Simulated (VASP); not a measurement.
```
NaI
1.0
    0.00000     3.19200     3.32611
    3.30575     0.00000     3.32611
    3.30575     3.19200     0.00000
Na I
1 1
Direct
  0.00000   0.00000   0.00000
  0.48608   0.51392   0.51392
```

The base run (VASP): PBE GGA, plane waves, VASP's PBE PAW potentials (set 64). Settings: 400 eV cut-off, 6×6×6 Γ-centred mesh, Gaussian smearing of 0.050 eV, potentials Na_pv I.

One setting is varied; ΔE counts from the base run. The base run took about 10 core-seconds. Times come from single runs on busy shared machines, so they are rough: good to a factor of about 2.

Pressures at a finite cut-off, here 400 eV, hold a Pulay part, which wasn't tested here.

```
setting         cost over the base run  electronic steps  ΔE (meV/atom)  pressure (GPa)
--------------  ----------------------  ----------------  -------------  --------------
SYMPREC = 1E-3    within a factor of 2                11            0.0           -0.11
base run                     reference                11            0.0           -0.11
ISYM = 1          within a factor of 2                11            0.0           -0.11
ISYM = 0                 about 2 times                11            0.0           -0.11
ISYM = -1                          [?]                11            0.0           -0.11
```

Problem. Fill in the missing entries.

Solution. 
- ISYM = -1, cost over the base run: about 4 times

Left out are runs that failed, have no time on record or changed the cell.

The compound is NaI in the rock salt structure. The cell was not relaxed at this level, it is distorted from the ideal structure.
